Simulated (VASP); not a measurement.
### Question
What does VASP with PBE GGA, VASP's PBE PAW potentials (set 64) give for ZrSi2 (sg63)?

### Answer

```
Quantity                                                                                Result
----------------------------------  ----------------------------------------------------------
space group                                                                          Cmcm (63)
cell                                a = 3.696 Å, b = 14.799 Å, c = 3.686 Å, α = β = γ = 90.00°
volume per atom                                                                  16.80 Å³/atom
band gap (over mesh and band path)                    none (metal, semimetal or under 0.01 eV)
band gap with spin-orbit coupling                                              none (metallic)
density                                                                             4.86 g/cm³
```

The compound is ZrSi2 in the sg63 structure. It was relaxed first. Symmetry was kept, so distortions that lower it aren't found.
